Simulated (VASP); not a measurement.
# LuBi (zincblende type) (F-43m) in VASP: a series of runs

The runs below take LuBi (zincblende type) through single point, with LDA.

Program: VASP 6.6.1. These are calculated values, not measurements. Logs are shortened: lines on timing, memory, paths and dates and some standing lists are left out, and cuts for length are marked.

## (1) The cell of the first run

Symmetry: F-43m, No. 216, cubic system. Conventional cell: a = 5.727 Å, b = 5.727 Å, c = 5.727 Å, α = 90.00°, β = 90.00°, γ = 90.00°. Within 3.3 Å of Lu (site symmetry -43m) lie 4 Bi at 2.48 Å. Within 3.3 Å of Bi (site symmetry -43m) lie 4 Lu at 2.48 Å.

## (2) Single point, LDA (23.48 Å³/atom)

Input file INCAR:

```
PREC = Accurate ; ENCUT = 520
EDIFF = 1E-6 ; ISMEAR = -1
SIGMA = 0.08 ; LREAL = False
LASPH = True ; NELM = 60
ALGO = Normal ; ISIF = 2
LWAVE = False ; LCHARG = False
GGA = CA ; NBANDS = 27
```

Input file KPOINTS:

```
Automatic mesh
0
Gamma
  12 12 12
```

Input file POSCAR:

```
LuBi
1.0
    0.0000000000      2.8633662591      2.8633662591
    2.8633662591      0.0000000000      2.8633662591
    2.8633662591      2.8633662591      0.0000000000
Lu Bi
1 1
Direct
    0.0000000000      0.0000000000      0.0000000000
    0.2500000000      0.2500000000      0.2500000000
```

Potentials or basis: VASP PAW PBE potentials, release 64 (Lu, Bi_d).

Started as:

```sh
cat potpaw_PBE.64/Lu/POTCAR potpaw_PBE.64/Bi_d/POTCAR > POTCAR
mpirun -np 1 vasp_std > vasp.out
```

OUTCAR:

```text
PREC = Accurate
   ENCUT = 520
   EDIFF = 1E-6
   ISMEAR = -1
   LREAL = False
   LASPH = True
   NELM = 60
   ISIF = 2
   GGA = CA

 ion  position               nearest neighbor table
   1  0.000  0.000  0.000-   2 2.48   2 2.48   2 2.48   2 2.48
   2  0.250  0.250  0.250-   1 2.48   1 2.48   1 2.48   1 2.48

  LATTYP: Found a face centered cubic cell.
 ALAT       =     5.7267325182

  Lattice vectors:

 A1 = (   0.0000000000,   2.8633662591,   2.8633662591)
 A2 = (   2.8633662591,   0.0000000000,   2.8633662591)
 A3 = (   2.8633662591,   2.8633662591,   0.0000000000)

Analysis of symmetry for initial positions (statically):
=====================================================================
 Subroutine PRICEL returns:
 Original cell was already a primitive cell.

 Routine SETGRP: Setting up the symmetry group for a
 face centered cubic supercell.

 Subroutine GETGRP returns: Found 24 space group operations
 (whereof 24 operations were pure point group operations)
 out of a pool of 48 trial point group operations.

The static configuration has the point symmetry T_d .

Analysis of symmetry for dynamics (positions and initial velocities):
=====================================================================
 Subroutine PRICEL returns:
 Original cell was already a primitive cell.

 Routine SETGRP: Setting up the symmetry group for a
 face centered cubic supercell.

 Subroutine GETGRP returns: Found 24 space group operations
 (whereof 24 operations were pure point group operations)
 out of a pool of 48 trial point group operations.

The dynamic configuration has the point symmetry T_d .

 Subroutine INISYM returns: Found 24 space group operations
 (whereof 24 operations are pure point group operations),
 and found     1 'primitive' translations

----------------------------------------------------------------------------------------

                                     Primitive cell

  volume of cell :      46.9527

  direct lattice vectors                    reciprocal lattice vectors
     0.000000000  2.863366259  2.863366259    -0.174619645  0.174619645  0.174619645
     2.863366259  0.000000000  2.863366259     0.174619645 -0.174619645  0.174619645
     2.863366259  2.863366259  0.000000000     0.174619645  0.174619645 -0.174619645

  length of vectors
     4.049411398  4.049411398  4.049411398     0.302450097  0.302450097  0.302450097

  position of ions in fractional coordinates (direct lattice)
     0.000000000  0.000000000  0.000000000
     0.250000000  0.250000000  0.250000000

  ion indices of the primitive-cell ions
   primitive index   ion index
                 1           1
                 2           2

----------------------------------------------------------------------------------------

 KPOINTS: Automatic mesh

Automatic generation of k-mesh.
 Grid dimensions read from file:
 generate k-points for:   12   12   12

 Generating k-lattice:

  Cartesian coordinates                     Fractional coordinates (reciprocal lattice)
    -0.014551637  0.014551637  0.014551637     0.083333333  0.000000000  0.000000000
     0.014551637 -0.014551637  0.014551637     0.000000000  0.083333333  0.000000000
     0.014551637  0.014551637 -0.014551637     0.000000000  0.000000000  0.083333333

  Length of vectors
     0.025204175  0.025204175  0.025204175

  Shift w.r.t. Gamma in fractional coordinates (k-lattice)
     0.000000000  0.000000000  0.000000000

 Subroutine IBZKPT returns following result:
 ===========================================

 Found     72 irreducible k-points:

 Following reciprocal coordinates:
            Coordinates               Weight
  0.000000  0.000000  0.000000      1.000000
  0.083333  0.000000  0.000000      8.000000
  0.166667  0.000000  0.000000      8.000000
  0.250000  0.000000  0.000000      8.000000
  0.333333  0.000000  0.000000      8.000000
  0.416667  0.000000  0.000000      8.000000
[... 16 lines left out ...]
  0.500000  0.166667  0.000000     24.000000
 -0.416667  0.166667  0.000000     24.000000
 [... further k-points ...]
   k-points           NKPTS =     72   k-points in BZ     NKDIM =     72   number of bands    NBANDS=     27
   number of dos      NEDOS =    301   number of ions     NIONS =      2
   total plane-waves  NPLWV =  27000
   dimension x,y,z NGX =    30 NGY =   30 NGZ =   30
   dimension x,y,z NGXF=    60 NGYF=   60 NGZF=   60
   ions per type =               1   1
   NGX,Y,Z   is equivalent  to a cutoff of  12.32, 12.32, 12.32 a.u.
   NGXF,Y,Z  is equivalent  to a cutoff of  24.63, 24.63, 24.63 a.u.
 SYSTEM =  unknown system
   PREC   = accura    normal or accurate (medium, high low for compatibility)
   ISTART =      0    job   : 0-new  1-cont  2-samecut
   ICHARG =      2    charge: 1-file 2-atom 10-const
   ISPIN  =      1    spin polarized calculation?
   LNONCOLLINEAR =      F non collinear calculations
   LSORBIT =      F    spin-orbit coupling
   LASPH  =      T    aspherical Exc in radial PAW
   ENCUT  =  520.0 eV  38.22 Ry    6.18 a.u.   7.53  7.53  7.53*2*pi/ulx,y,z
   NELM   =     60;   NELMIN=  2; NELMDL= -5     # of ELM steps
   EDIFF  = 0.1E-05   stopping-criterion for ELM
   LREAL  =      F    real-space projection
   EDIFFG = 0.1E-04   stopping-criterion for IOM
   NSW    =      0    number of steps for IOM
   IBRION =     -1    ionic relax: 0-MD 1-quasi-New 2-CG
   NFREE  =      0    steps in history (QN), initial steepest desc. (CG)
   ISIF   =      2    stress and relaxation
   ISYM   =      2    0-nonsym 1-usesym 2-fastsym
   POTIM  = 0.5000    time-step for ionic-motion
   TEBEG  =    0.0;   TEEND  =   0.0 temperature during run
   PSTRESS=    0.0 pullay stress
   NELECT =      40.0000    total number of electrons
   NUPDOWN=      -1.0000    fix difference up-down
   EMIN   =  10.00;   EMAX   =-10.00  energy-range for DOS
   EFERMI =   0.00;   METHOD = LEGACY
   ISMEAR =    -1;   SIGMA  =   0.08  broadening in eV -4-tet -1-fermi 0-gaus
   EFERMI_NEDOS =   21; number of points for ismear=-14 and -15
   IALGO  =     38    algorithm
   IMIX   =      4    mixing-type and parameters
     AMIX     =   0.40;   BMIX     =  1.00
     AMIX_MAG =   1.60;   BMIX_MAG =  1.00
  volume/ion in A,a.u.               =      23.48       158.43
  Fermi-wavevector in a.u.,A,eV,Ry     =   1.551939  2.932739 32.769823  2.408514
  Thomas-Fermi vector in A             =   2.656386
   LORBIT       =      0    0 simple, 1 ext, 2 COOP (PROOUT), +10 PAW based schemes
   GGA     = CA    functional components
   LHFCALC =     F    Hartree Fock is set to
   AEXX    =    0.0000 exact exchange contribution
   IVDW    =     0    specifies the selected vdW correction
   LEPSILON=     F    determine dielectric tensor
   LRPA    =     F    only Hartree local field effects (RPA)
 non-spin polarized calculation
  energy-cutoff  :      520.00
  volume of cell :       46.95
 maximum number of plane-waves:      1284
   NGX = 15   NGY = 15   NGZ = 15

 number of electron      40.0000005 magnetization

 Free energy of the ion-electron system (eV)
  ---------------------------------------------------
  ext. energy  EPLUGINS =         0.00000000
  ---------------------------------------------------
  free energy    TOTEN  =        -6.43099872 eV

  energy without entropy =       -6.42843699  energy(sigma->0) =       -6.42971786

 E-fermi :   6.2331     XC(G=0): -11.6692

 val. band max:        6.1441420140   @ k =   0.5000   0.5000   0.0000
 cond. band min:       6.2630507835   @ k =   0.5000   0.5000   0.0000
 fundamental gap:      0.1189087695
 Fermi energy:         6.2330952349

 k-point     1 :       0.0000    0.0000    0.0000
  band No.  band energies     occupation
      1     -49.2104      2.00000
      2     -20.6363      2.00000
      3     -20.6363      2.00000
      4     -20.6363      2.00000
      5     -16.0225      2.00000
      6     -16.0225      2.00000
[... 19 lines left out ...]
     26      14.3423      0.00000
     27      16.5512      0.00000

 k-point     2 :       0.0833    0.0000    0.0000
  band No.  band energies     occupation
      1     -49.2100      2.00000
      2     -20.6331      2.00000
      3     -20.6331      2.00000
      4     -20.6326      2.00000
      5     -16.0235      2.00000
      6     -16.0235      2.00000
[... 19 lines left out ...]
     26      14.6210      0.00000
     27      16.5169      0.00000

 k-point     3 :       0.1667    0.0000    0.0000
  band No.  band energies     occupation
      1     -49.2091      2.00000
      2     -20.6242      2.00000
      3     -20.6242      2.00000
      4     -20.6218      2.00000
      5     -16.0255      2.00000
      6     -16.0255      2.00000
[... 19 lines left out ...]
     26      15.2869      0.00000
     27      15.2869      0.00000

 k-point     4 :       0.2500    0.0000    0.0000
  band No.  band energies     occupation
      1     -49.2078      2.00000
      2     -20.6121      2.00000
      3     -20.6121      2.00000
      4     -20.6060      2.00000
      5     -16.0266      2.00000
      6     -16.0266      2.00000
[... 19 lines left out ...]
     26      14.9644      0.00000
     27      14.9644      0.00000

 k-point     5 :       0.3333    0.0000    0.0000
  band No.  band energies     occupation
      1     -49.2066      2.00000
      2     -20.6000      2.00000
      3     -20.6000      2.00000
      4     -20.5887      2.00000
      5     -16.0252      2.00000
      6     -16.0252      2.00000
[... 19 lines left out ...]
     26      13.7682      0.00000
     27      15.9125      0.00000

 k-point     6 :       0.4167    0.0000    0.0000
  band No.  band energies     occupation
      1     -49.2056      2.00000
      2     -20.5911      2.00000
      3     -20.5911      2.00000
      4     -20.5751      2.00000
      5     -16.0942      2.00000
      6     -16.0221      2.00000
[... 444 lines left out ...]
      1     -49.2066      2.00000
      2     -20.6192      2.00000
      3     -20.5867      2.00000
      4     -20.5831      2.00000
      5     -16.0601      2.00000
      6     -16.0092      2.00000
[... 19 lines left out ...]
     26      14.1860      0.00000
     27      15.1574      0.00000

 k-point    22 :       0.4167    0.1667    0.0000
  band No.  band energies     occupation
      1     -49.2055      2.00000
      2     -20.6068      2.00000
      3     -20.5777      2.00000
      4     -20.5692      2.00000
      5     -16.0691      2.00000
      6     -16.0249      2.00000
[... 19 lines left out ...]
     26      13.4930      0.00000
     27      16.6969      0.00000

 k-point    23 :       0.5000    0.1667    0.0000
  band No.  band energies     occupation
      1     -49.2049      2.00000
      2     -20.5958      2.00000
      3     -20.5745      2.00000
      4     -20.5605      2.00000
      5     -16.1054      2.00000
      6     -16.0409      2.00000
[... 19 lines left out ...]
     26      12.7936      0.00000
     27      18.4331      0.00000

 k-point    24 :      -0.4167    0.1667    0.0000
  band No.  band energies     occupation
      1     -49.2048      2.00000
      2     -20.5896      2.00000
      3     -20.5781      2.00000
      4     -20.5601      2.00000
      5     -16.1134      2.00000
      6     -16.0326      2.00000
[... 19 lines left out ...]
     26      12.6943      0.00000
     27      17.8750      0.00000

 [... further k-points ...]

------------------------ aborting loop because EDIFF is reached ----------------------------------------

  FORCE on cell =-STRESS in cart. coord.  units (eV):
  Direction    XX          YY          ZZ          XY          YZ          ZX
  --------------------------------------------------------------------------------------
  -------------------------------------------------------------------------------------
  Total       17.1063255     17.1063255     17.1063255      0.0000000      0.0000000     -0.0000000
  in kB      583.7227344    583.7227344    583.7227344      0.0000000      0.0000000     -0.0000000
  external PRESSURE =     583.7227344 kB  Pullay stress =       0.0000000 kB

 VOLUME and BASIS-vectors are now :
 -----------------------------------------------------------------------------
  energy-cutoff  :      520.00
  volume of cell :       46.95
      direct lattice vectors                 reciprocal lattice vectors
     0.000000000  2.863366259  2.863366259    -0.174619645  0.174619645  0.174619645
     2.863366259  0.000000000  2.863366259     0.174619645 -0.174619645  0.174619645
     2.863366259  2.863366259  0.000000000     0.174619645  0.174619645 -0.174619645

 POSITION                                       TOTAL-FORCE (eV/Angst)
 -----------------------------------------------------------------------------------
      0.00000      0.00000      0.00000        -0.000000     -0.000000     -0.000000
      1.43168      1.43168      1.43168         0.000000      0.000000      0.000000
 -----------------------------------------------------------------------------------
    total drift:                               -0.000002     -0.000002     -0.000002

  FREE ENERGIE OF THE ION-ELECTRON SYSTEM (eV)
  ---------------------------------------------------
  free  energy   TOTEN  =        -6.4309987174 eV

  energy  without entropy=       -6.4284369945  energy(sigma->0) =       -6.42971786
```

Run time: 61 s. Hardware: 1 thread of AMD EPYC 7R13 (Zen 3), shared host; peak memory 0.2 GiB.

Results:

| Item | Value |
| --- | --- |
| Free energy | -6.4310 eV |
| Pressure | 58.4 GPa |

Levels at points of the mesh, in eV from the Fermi level:
| k point | band 16 | band 17 | band 18 | band 19 | band 20 | band 21 | band 22 | band 23 | band 24 | band 25 |
| --- | --- | --- | --- | --- | --- | --- | --- | --- | --- | --- |
| (0.00, 0.00, 0.00) | -4.59 | -4.59 | -1.86 | -1.86 | -1.86 | 2.90 | 2.90 | 3.51 | 8.11 | 8.11 |
| (0.50, 0.00, 0.00) | -4.58 | -4.58 | -3.90 | -1.39 | -1.39 | 3.05 | 3.33 | 3.33 | 5.05 | 6.03 |
| (0.50, 0.50, 0.00) | -4.58 | -4.55 | -4.30 | -0.09 | -0.09 | 0.03 | 3.14 | 3.25 | 4.05 | 4.05 |

Caveat: the cell stands under pressure; the PAW data sets were made with another functional, which shifts forces and pressure a little; spin-orbit coupling is left out, which moves the levels of the heavy elements.

## (3) Single point, LDA (26.61 Å³/atom)

This run uses another cell than the first one, of 26.61 Å³/atom.

Input file INCAR:

```
SYSTEM = LuBi
ALGO = Normal
EDIFF = 1E-6
ENCUT = 520
GGA = CA
ISIF = 2
ISMEAR = -1
LASPH = .TRUE.
LCHARG = .FALSE.
LREAL = .FALSE.
LWAVE = .FALSE.
NBANDS = 27
NELM = 60
PREC = Accurate
SIGMA = 0.08
```

Input file KPOINTS:

```
k-points
0
G
  12 12 12
  0 0 0
```

Input file POSCAR:

```
LuBi
1.0
    0.0000000000      2.9853559740      2.9853559740
    2.9853559740      0.0000000000      2.9853559740
    2.9853559740      2.9853559740      0.0000000000
Lu Bi
1 1
Direct
    0.0000000000      0.0000000000      0.0000000000
    0.2500000000      0.2500000000      0.2500000000
```

Potentials or basis: VASP PAW PBE potentials, release 64 (Lu, Bi_d).

Started as:

```sh
cat potpaw_PBE.64/Lu/POTCAR potpaw_PBE.64/Bi_d/POTCAR > POTCAR
mpirun -np 1 vasp_std > vasp.out
```

Wall time 72 s (1 thread of AMD EPYC 7R13 (Zen 3), shared host); peak memory 0.21 GiB.

It converged, with:

```
Free energy            : -8.2105 eV
Pressure               : 34.4 GPa
Band gap on the k mesh : 0.55 eV
```

Levels at points of the mesh, in eV from the valence-band top:
| k point | band 16 | band 17 | band 18 | band 19 | band 20 | band 21 | band 22 | band 23 | band 24 | band 25 |
| --- | --- | --- | --- | --- | --- | --- | --- | --- | --- | --- |
| (0.00, 0.00, 0.00) | -4.34 | -4.34 | -1.32 | -1.32 | -1.32 | 3.11 | 3.11 | 3.25 | 8.01 | 8.01 |
| (0.50, 0.00, 0.00) | -4.34 | -4.34 | -3.35 | -0.92 | -0.92 | 3.08 | 3.49 | 3.49 | 5.12 | 5.74 |
| (0.50, 0.50, 0.00) | -4.34 | -4.32 | -3.72 | 0.00 | 0.00 | 0.55 | 2.98 | 3.56 | 4.17 | 4.17 |

Caveat: the cell stands under pressure; the PAW data sets were made with another functional, which shifts forces and pressure a little; spin-orbit coupling is left out, which moves the levels of the heavy elements. A k mesh can miss the band edges.
